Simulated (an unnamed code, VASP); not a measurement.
# Cross-check of W2CF2 between VASP and the unnamed code

Aim: how closely do two programs agree when they are given the same cell, functional and k mesh? The cell is taken from a series of runs on this material, whose earlier steps may have relaxed, scaled, displaced or heated it; both programs get it as it stands.

Method: plane waves, with VASP 6.6.1 beside it; single point at PBE, in the unnamed code.

## (1) Set-up

The cell holds 5 atoms: 1 C, 2 W and 2 F. Cell: a = 2.900 Å, b = 2.900 Å, c = 20.000 Å, α = 90.0°, β = 90.0°, γ = 120.0°. Vacuum lies along c.

## (2) VASP: single point, PBE

With cell and atoms fixed, the geometry can't cause a difference; cores, projectors, grids and the points listed under the comparison can.

Lines of VASP's logs that name or quote its potential files are left out.

Input file INCAR:

```
SYSTEM = W2CF2
PREC = Accurate
ENCUT = 520
EDIFF = 1E-06
NELM = 120
ISMEAR = 0
SIGMA = 0.1
LREAL = .FALSE.
ALGO = Normal
GGA = PE
NBANDS = 21
LASPH = .TRUE.
LORBIT = 11
LWAVE = .FALSE.
LCHARG = .FALSE.
ISIF = 2
LDIPOL = .TRUE.
IDIPOL = 3
DIPOL = 0.5 0.5 0.5
LVHAR = .TRUE.
GGA_COMPAT = .FALSE.
NELMDL = -8
KPAR = 2
```

Input file POSCAR:

```
W2CF2
1.0
    2.9000000000      0.0000000000      0.0000000000
   -1.4500000000      2.5114700000      0.0000000000
    0.0000000000      0.0000000000     20.0000000000
C W F
1 2 2
Direct
    0.0000000000      0.0000000000      0.5000000000
    0.3333333333      0.6666666667      0.5600000000
    0.6666666667      0.3333333333      0.4400000000
    0.6666666667      0.3333333333      0.6175000000
    0.3333333333      0.6666666667      0.3825000000
```

Input file KPOINTS:

```
Automatic mesh
0
Gamma
9 9 1
0 0 0
```

The projector-augmented-wave data sets are C, W and F (PBE family, release 64).

Run with:

```console
$ mpirun -np 2 vasp_std
```

Numbers of over 12 decimals in the logs are rounded to 6 here.

Log:

```text
[banner, memory and clock lines left out]
running    2 mpi-ranks, on    1 nodes
 distrk:  each k-point on    1 cores,    2 groups
 distr:  one band on    1 cores,    1 groups

 POSCAR found type information on POSCAR C W F
 POSCAR found :  3 types and       5 ions
 LDA part: xc-table for (Slater+PW92), standard interpolation
 POSCAR, INCAR and KPOINTS ok, starting setup
 FFT: planning ... GRIDC
 FFT: planning ... GRID_SOFT
 FFT: planning ... GRID
 WAVECAR not read
 entering main loop
       N       E                     dE             d eps       ncg     rms          rms(c)
DAV:   1     0.273934501545E+03    0.27393E+03   -0.13674E+04   504   0.119E+03
DAV:   2    -0.197982944961E+02   -0.29373E+03   -0.28340E+03   727   0.325E+02
DAV:   3    -0.450956214136E+02   -0.25297E+02   -0.24199E+02   614   0.101E+02
DAV:   4    -0.457734569368E+02   -0.67784E+00   -0.66856E+00   715   0.173E+01
DAV:   5    -0.457870429502E+02   -0.13586E-01   -0.13483E-01   642   0.203E+00
DAV:   6    -0.457873471902E+02   -0.30424E-03   -0.30363E-03   731   0.288E-01
DAV:   7    -0.457873559653E+02   -0.87751E-05   -0.87744E-05   674   0.396E-02
DAV:   8    -0.457873563036E+02   -0.33832E-06   -0.33833E-06   643   0.675E-03    0.566E+01
DAV:   9    -0.391916083102E+02    0.65957E+01   -0.30557E+01   578   0.316E+01    0.253E+01
DAV:  10    -0.391754125371E+02    0.16196E-01   -0.21583E+00   651   0.114E+01    0.804E+00
DAV:  11    -0.391153438711E+02    0.60069E-01   -0.25622E-01   619   0.349E+00    0.450E-01
DAV:  12    -0.391099888575E+02    0.53550E-02   -0.21965E-02   691   0.117E+00    0.256E-01
DAV:  13    -0.391070569119E+02    0.29319E-02   -0.58516E-03   680   0.545E-01    0.117E-01
DAV:  14    -0.391061969247E+02    0.85999E-03   -0.14566E-03   664   0.264E-01    0.515E-02
[...]
DAV:  18    -0.391074349726E+02   -0.13891E-03   -0.14713E-05   675   0.216E-02    0.107E-02
DAV:  19    -0.391075236268E+02   -0.88654E-04   -0.22085E-05   605   0.118E-02    0.616E-03
DAV:  20    -0.391075452982E+02   -0.21671E-04   -0.18201E-05   664   0.111E-02    0.584E-03
DAV:  21    -0.391075523571E+02   -0.70589E-05   -0.42907E-06   510   0.455E-03    0.117E-03
DAV:  22    -0.391075728184E+02   -0.20461E-04   -0.25240E-06   474   0.444E-03    0.105E-03
DAV:  23    -0.391075838319E+02   -0.11013E-04   -0.15616E-06   467   0.248E-03    0.657E-04
DAV:  24    -0.391075906302E+02   -0.67983E-05   -0.14447E-06   420   0.189E-03    0.198E-04
DAV:  25    -0.391075914807E+02   -0.85050E-06   -0.14349E-07   382   0.967E-04
   1 F= -.39107591E+02 E0= -.39101708E+02  d E =-.117680E-01
```

Parts of OUTCAR (step 2):

```text
ion  position               nearest neighbor table
   1  0.000  0.000  0.500-   2 2.06   3 2.06   3 2.06   2 2.06   3 2.06   2 2.06
   2  0.333  0.667  0.560-   4 2.03   4 2.03   4 2.03   1 2.06   1 2.06   1 2.06   3 2.93   3 2.93
                             3 2.93
   3  0.667  0.333  0.440-   5 2.03   5 2.03   5 2.03   1 2.06   1 2.06   1 2.06   2 2.93   2 2.93
                             2 2.93
   4  0.667  0.333  0.617-   2 2.03   2 2.03   2 2.03
   5  0.333  0.667  0.383-   3 2.03   3 2.03   3 2.03

  LATTYP: Found a hexagonal cell.
 ALAT       =     2.9000000000
 C/A-ratio  =     6.8965517241

 Subroutine GETGRP returns: Found 12 space group operations
 (whereof 12 operations were pure point group operations)

The static configuration has the point symmetry D_3d.

 Found     12 irreducible k-points:

   k-points           NKPTS =     12   k-points in BZ     NKDIM =     12   number of bands    NBANDS=     21

   dimension x,y,z NGX =    24 NGY =   24 NGZ =  150
   dimension x,y,z NGXF=    48 NGYF=   48 NGZF=  300

   ENCUT  =  520.0 eV  38.22 Ry    6.18 a.u.   5.39  5.39 37.19*2*pi/ulx,y,z

   NELECT =      30.0000    total number of electrons

 k-points in reciprocal lattice and weights: Automatic mesh
   0.00000000  0.00000000  0.00000000       0.012
   0.11111111 -0.00000000  0.00000000       0.074
   0.22222222  0.00000000  0.00000000       0.074
   0.33333333  0.00000000  0.00000000       0.074
   0.44444444  0.00000000  0.00000000       0.074
   0.11111111  0.11111111  0.00000000       0.074
   0.22222222  0.11111111  0.00000000       0.148
   0.33333333  0.11111111  0.00000000       0.148
   0.44444444  0.11111111  0.00000000       0.074
   0.22222222  0.22222222  0.00000000       0.074
   0.33333333  0.22222222  0.00000000       0.148
   0.33333333  0.33333333  0.00000000       0.025

 dipolmoment           0.000000      0.000000      0.000000 electrons x Angstroem

 average (electrostatic) potential at core
       1 -54.4074       2 -45.2950       3 -45.2950       4 -82.8854       5 -82.8854

 E-fermi :   1.7072

 k-point     1 :       0.0000    0.0000    0.0000
  band No.  band energies     occupation
    ...
     13      -1.1330      2.00000
     14      -0.8436      2.00000
     15      -0.8436      2.00000
     16       1.7080      0.99164
     17       1.7080      0.99147
     18       1.7891      0.24683
     19       2.2785      0.00000
     20       2.2785      0.00000
     21       2.6736      0.00000

 k-point     2 :       0.1111   -0.0000    0.0000
  band No.  band energies     occupation
    ...
     12      -3.6587      2.00000
     13      -1.4406      2.00000
     14      -0.5517      2.00000
     15      -0.4331      2.00000
     16       1.3996      1.99999
     17       1.7848      0.27248
     18       1.9327      0.00143
     19       2.3898      0.00000
     20       2.4758      0.00000
     21       3.2552      0.00000

 k-point     3 :       0.2222    0.0000    0.0000
  band No.  band energies     occupation
    ...
     12      -3.8922      2.00000
     13      -2.4012      2.00000
     14       0.4385      2.00000
     15       0.5860      2.00000
     16       1.1455      2.00000
     17       2.1001      0.00000
     18       2.4970      0.00000
     19       2.9146      0.00000
     20       3.0063      0.00000
     21       4.2253      0.00000

  Total       18.4189142     18.4188603     23.7569862      0.0000000     -0.0000000     -0.0000000
  in kB      202.5902865    202.5896942    261.3039283      0.0000000     -0.0000000     -0.0000000
  external PRESSURE =     222.1613030 kB  Pullay stress =       0.0000000 kB

  energy-cutoff  :      520.00
  volume of cell :      145.67
      direct lattice vectors                 reciprocal lattice vectors
     2.900000000  0.000000000  0.000000000     0.344827586  0.199086591  0.000000000
    -1.450000000  2.511470000  0.000000000     0.000000000  0.398173181  0.000000000
     0.000000000  0.000000000 20.000000000     0.000000000  0.000000000  0.050000000

 POSITION                                       TOTAL-FORCE (eV/Angst)
 -----------------------------------------------------------------------------------
      0.00000      0.00000     10.00000         0.000000      0.000000      0.000000
     -0.00000      1.67431     11.20000         0.000000      0.000000     -2.633357
      1.45000      0.83716      8.80000        -0.000000     -0.000000      2.633357
      1.45000      0.83716     12.35000         0.000000      0.000000      6.425498
     -0.00000      1.67431      7.65000        -0.000000      0.000000     -6.425498
 -----------------------------------------------------------------------------------
    total drift:                                0.000000     -0.000000      0.000000

  FREE ENERGIE OF THE ION-ELECTRON SYSTEM (eV)
  ---------------------------------------------------
  free  energy   TOTEN  =       -39.1075914807 eV

  energy  without entropy=      -39.0958235193  energy(sigma->0) =      -39.10170750

 vacuum level on the upper side and lower side of the slab         4.022         4.022

 total charge
# of ion       s       p       d       tot
------------------------------------------
    1        0.875   1.739   0.000   2.614
    2        0.593   0.795   4.707   6.095
    3        0.593   0.795   4.707   6.095
    4        1.748   4.417   0.000   6.165
    5        1.748   4.417   0.000   6.165
--------------------------------------------------
tot          5.558  12.162   9.413  27.133

[... 3 further parts left out ...]
```

The run ends at a pressure of 22.22 GPa, with forces up to 6.4 eV/Å.

## (3) the unnamed code: single point, PBE

The unnamed code runs on its PAW soft_1 files.

The same cell, functional, mesh and smearing now go to the unnamed code, which takes its cutoff from its data sets.

Input file input.yaml:

```yaml
crystal:
  lattice:
    - [2.9, 0.0, 0.0]
    - [-1.45, 2.51147, 0.0]
    - [0.0, 0.0, 20.0]
  atoms:
    - { symbol: C, position: [0.0, 0.0, 0.5] }
    - { symbol: W, position: [0.333333, 0.666667, 0.56] }
    - { symbol: W, position: [0.666667, 0.333333, 0.44] }
    - { symbol: F, position: [0.666667, 0.333333, 0.6175] }
    - { symbol: F, position: [0.333333, 0.666667, 0.3825] }
  periodic: [true, true, false]
kpoints:
  mp_grid: { grid: [9, 9, 1] }
hamiltonian:
  xc: pbe
  pseudopotentials: { kind: paw, paw: { folder: soft_1 } }
scf:
  occupations: { method: gaussian, width: 0.1 }
output:
  forces: true
  stress: true
  eigenvalues: true
```

Run with:

```console
$ dft run input.yaml --threads 4 --pin off --max-ram 16384MiB --backend cpu --events-out ev --progress --plain --runs-dir out
```

Log:

```text
Warning: crystal.periodic: the lattice vector that does not repeat stood 0.000° off the slab's normal, 20.000 Å along it as the deck builds it. The run solves the slab on a vector along the normal, 33.200 Å long, with every atom where it was (on the deck's vector they left 15.30 Å outside them, and the widest stretch free of ions among them is 1.20 Å). A fractional position that the run reports is one of the run's ce [...]
Warning: the atoms were moved onto the symmetric positions of the space group found under crystal.symmetry.tolerance 1.0e-5 (fractional; no operation is sought that the atoms, as they stand in a round, miss by more than twice it, and no atom is moved by as much as it), and the run uses the moved positions. Before a round's move an operation carried an atom to 2.90e-6 Å from where it should land, the largest such dist [...]
crystal.periodic: the lattice vector that does not repeat stood 0.000° off the slab's normal, 20.000 Å along it as the deck builds it. The run solves the slab on a vector along the normal, 33.200 Å long, with every atom where it was (on the deck's vector they left 15.30 Å outside them, and the widest stretch free of ions among them is 1.20 Å). A fractional position that the run reports is one of the run's cell, which [...]
Engine: dft, aarch64-unknown-linux-gnu
Pseudopotentials: kind: paw
Pseudopotential: C, paw, valence charge 4, recommended cutoff 420 eV (normal), soft_1/C.paw
Pseudopotential: W, paw, valence charge 14, recommended cutoff 420 eV (normal), soft_1/W.paw
Pseudopotential: F, paw, valence charge 7, recommended cutoff 420 eV (normal), soft_1/F.paw
Functional definition: PBE
  parameter kappa = 0.804
  parameter beta = 0.066725
  exchange = pbe_x(kappa = kappa, mu = beta*pi^2/3)
  correlation = pbe_c(beta = beta)
Crystal: 5 atoms, lattice volume = 241.804 Å³
Basis set: ecut = 420 eV, 4707 PW (Γ), exchange–correlation on 40×40×450 points (8 copies of the dense FFT grid, shifted against one another)
Bands: 28, of which v1, the nominal top of the filled ones, is band 23 counted from 1 (22 counted from 0)
Symmetry: 12 space group operations
Space group: P-3m1 (ITA 164), of the structure as read, at distance tolerance 6.2e-5 Å
k-points: 12 of 81
Non-local potential: C, projectors of the file, l = 0: 2, l = 1: 2, l = 2: 1
Non-local potential: W, projectors of the file, l = 0: 3, l = 1: 2, l = 2: 2, l = 3: 1
Non-local potential: F, projectors of the file, l = 0: 2, l = 1: 2, l = 2: 1
PAW form: soft (Blöchl's): semilocal exchange-correlation on the pseudo side does not see the compensation charge
PAW one-centre angular grid: C, 110 points (default); XC on 64 Gauss nodes
PAW one-centre angular grid: W, 590 points (default); XC on 64 Gauss nodes
PAW one-centre angular grid: F, 110 points (default); XC on 64 Gauss nodes
Initial density: superposition of atomic densities (neutral atoms: chi_scale 0, normalization atom)
Initial wavefunctions: pseudopotential atomic-orbital guess
Functional: x = pbe(κ = 0.804, μ = 0.219515), c = pbe(β = 0.066725)
SCF iter   1: F=—  HF=-22638.793791 eV  |F-HF|=—  |Δ(HF+E_count)|=         —  Δρ=6.37e-2  dr2=1.88e1  ethr=3.10e-3  ⟨swp⟩=14.9  Hψ=2818  notcnv=0
preconditioner: auto → LDOS  [insulator: Δε(μ)=0.120 eV  Ē_g=10.301 eV  σ=0.100 eV  W_gap=0.59  n_scr=20 (ndim 8)  ℏωp=12.2 eV  f_vac=0.771  D(μ)=2.01/eV (n_scr^D=12)  ε∞_Penn≈2.4  β→1.0]
SCF iter   2: F=—  HF=-22636.561365 eV  |F-HF|=—  |Δ(HF+E_count)|=    2.23e0  Δρ=5.01e-2  dr2=1.96e1  ethr=3.10e-3  ⟨swp⟩=10.8  Hψ=4016  notcnv=0  defer=2
automatic band count: the SCF goes on with 33 bands, as 28 were too few: the levels above may hold too much charge
SCF iter   3: F=—  HF=-22634.284496 eV  |F-HF|=—  |Δ(HF+E_count)|=    2.28e0  Δρ=7.08e-3  dr2=3.56e-1  ethr=3.10e-3  ⟨swp⟩=5.0  Hψ=1262  notcnv=0  defer=45
SCF iter   4: F=—  HF=-22634.231284 eV  |F-HF|=—  |Δ(HF+E_count)|=   5.32e-2  Δρ=1.88e-3  dr2=6.35e-2  ethr=7.73e-4  ⟨swp⟩=3.5  Hψ=849  notcnv=0  defer=54
SCF iter   5: F=—  HF=-22634.221163 eV  |F-HF|=—  |Δ(HF+E_count)|=   1.01e-2  Δρ=9.80e-4  dr2=2.60e-2  ethr=1.38e-4  ⟨swp⟩=3.2  Hψ=734  notcnv=0  defer=54
SCF iter   6: F=—  HF=-22634.213945 eV  |F-HF|=—  |Δ(HF+E_count)|=   7.22e-3  Δρ=7.99e-4  dr2=2.13e-3  ethr=5.66e-5  ⟨swp⟩=3.9  Hψ=624  notcnv=0  defer=54
SCF iter   7: F=—  HF=-22634.213564 eV  |F-HF|=—  |Δ(HF+E_count)|=   3.81e-4  Δρ=1.56e-4  dr2=5.37e-4  ethr=4.63e-6  ⟨swp⟩=3.3  Hψ=729  notcnv=0  defer=54
SCF iter   8: F=—  HF=-22634.213613 eV  |F-HF|=—  |Δ(HF+E_count)|=   4.90e-5  Δρ=1.24e-4  dr2=8.46e-5  ethr=1.17e-6  ⟨swp⟩=4.1  Hψ=828  notcnv=0  defer=54
SCF iter   9: F=—  HF=-22634.213594 eV  |F-HF|=—  |Δ(HF+E_count)|=   1.89e-5  Δρ=2.09e-5  dr2=7.28e-6  ethr=1.84e-7  ⟨swp⟩=3.9  Hψ=882  notcnv=0  defer=54
SCF iter  10: F=—  HF=-22634.213598 eV  |F-HF|=—  |Δ(HF+E_count)|=   3.87e-6  Δρ=9.27e-6  dr2=3.15e-7  ethr=1.58e-8  ⟨swp⟩=3.5  Hψ=643  notcnv=0  defer=54
SCF iter  11: F=-22634.213599 eV  HF=-22634.213599 eV  |F-HF|=1.53e-8  |Δ(HF+E_count)|=   6.07e-7  Δρ=1.18e-6  dr2=2.21e-9  ethr=2.17e-10  ⟨swp⟩=27.8  Hψ=3950  notcnv=0
SCF 1 converged in 11 iterations: F = -22634.213599 eV  dr2 = 2.21e-9
  greatest PAW one-centre occupation: 0.999 electrons in one spin orbital (limit 2), on the W atom at site 2 (counted from 0), in its partial waves of l = 0
SCF converged after 11 iterations
Free energy (F): -22634.213599 eV
Harris-Foulkes:  -22634.213599 eV  (|F-HF|=1.53e-8)
Internal energy: -22634.201573 eV  (E = F + TS)
E sigma→0 (E₀):  -22634.207586 eV
Entropy (-TS):   -0.012025 eV (-2.405 meV/atom)
Fermi energy:    -2.257545 eV
--- Per-component energies (eV) ---
  E_band       = -1207.032744
  E_kinetic    = 1359.221704
  E_local      = -170178.480216  (includes V_loc(G=0)·N_el)
  E_nonlocal   = 151.417675
  E_hartree    = 84334.883755
  E_xc         = -743.237726
  E_vxc        = -727.509271  (∫ρ·V_xc dr)
  E_paw        = -17668.910361  (= ΣΔE_a)
  E_vpaw       = -481.455974  (= ΣTr[D̂ρ^β])
  E_aug_tail   = 0.001846  (compensation charges beyond the density's cutoff)
  E_ewald      = 80110.901749
  E_smearing   = -0.012025  (= −TS)
  E_closure    = 0.000000  (closes the sum)
  Σ components = -22634.213599   (vs F -22634.213599, Δ=0.00e0)
--- Forces (eV/Å), atoms counted from 1 ---
  atom   1  C      0.00000000    -0.00000000     0.00000000
  atom   2  W     -0.00000000     0.00000000    -2.64618240
  atom   3  W      0.00000000    -0.00000000     2.64618240
  atom   4  F      0.00000000    -0.00000000     6.30445346
  atom   5  F     -0.00000000     0.00000000    -6.30445346
  max |Σ_I F_I| component: 1.39e-17 eV/Å
--- 2D stress c σ (N/m, compression-positive) ---
       39.210139      -0.000000       0.000000
        0.000000      39.210139       0.000000
        0.000000       0.000000       0.000000
  P = ½ c Tr σ = 39.2101 N/m
--- Band table (eV; the first three rows and the last of 12) ---
  k-point 0: bands = [... 19 lower, -7.4574, -5.0947, -4.7911, -4.7911, -2.2453, -2.2453, -2.1940, -1.6673 (-1.6673°), ... 6 higher]
  k-point 1: bands = [... 19 lower, -7.6429, -5.3969, -4.5165, -4.3839, -2.5588, -2.1796, -2.0205, -1.5801 (-1.5801°), ... 6 higher]
  k-point 2: bands = [... 19 lower, -7.8657, -6.3609, -3.5311, -3.3672, -2.8181, -1.8558, -1.4532, -1.0668, ... 6 higher]
  k-point 11: bands = [... 19 lower, -9.1031, -4.2137, -2.5943, -2.5943, -1.7839, -1.3719, -1.3719, 1.5689, ... 6 higher]
  ° read free of the cell's end (the report's vacuum.weakly_bound_levels)
  °? not known for the slab's own: over its row's bound_up_to_ev there, or no deeper under its free states than its continued_xc_part_ev in size
```

Run time: 5.9 s. Hardware: 4 threads of Arm Neoverse N1, shared host; peak memory 0.58 GiB.

In the SCF lines HF is the Harris–Foulkes energy and dr2 the Hartree energy of the density residual, in eV; the loop may stop once dr2 is under the threshold and the program's other checks hold. Hψ counts applications of the Hamiltonian.

## (4) Differences

Known differences besides the potentials themselves: the unnamed code cuts the interaction across the vacuum, VASP repeats the sheet with a dipole correction; the data sets differ in valence electrons: 46 a cell in the unnamed code, 30 in VASP; the data sets hold 46 valence electrons in the unnamed code (PAW soft_1 files) and 30 in VASP; the cutoff is 420 eV in the unnamed code and 520 eV in VASP. Total energies have different zeros and are not compared.

Forces (eV/Å; atoms numbered as in POSCAR):

| atom | unnamed code x, y, z | VASP x, y, z |
| --- | --- | --- |
| C1 | 0.000, 0.000, 0.000 | 0.000, 0.000, 0.000 |
| W2 | 0.000, 0.000, -2.646 | 0.000, 0.000, -2.633 |
| W3 | 0.000, 0.000, 2.646 | 0.000, 0.000, 2.633 |
| F4 | 0.000, 0.000, 6.304 | 0.000, 0.000, 6.425 |
| F5 | 0.000, 0.000, -6.304 | 0.000, 0.000, -6.425 |

The forces differ by 44 meV/Å r.m.s., which is 1.8 % of the r.m.s. force of 2.54 eV/Å (both taken over all components).

(Part 1 of 2 ends here.)

[Lines on the potential files, build, host, timing and source positions are cut from VASP's logs without a mark.]

[Logs are printed without paths, hosts, clocks, repeated set-up lines and the standing remarks that a program may print on its own settings, such as how far it seeks lower states.]

[Hosts, paths, dates, database ids (printed as entryN), source tags and the programs' standing remarks are cut or masked in the printed files.]
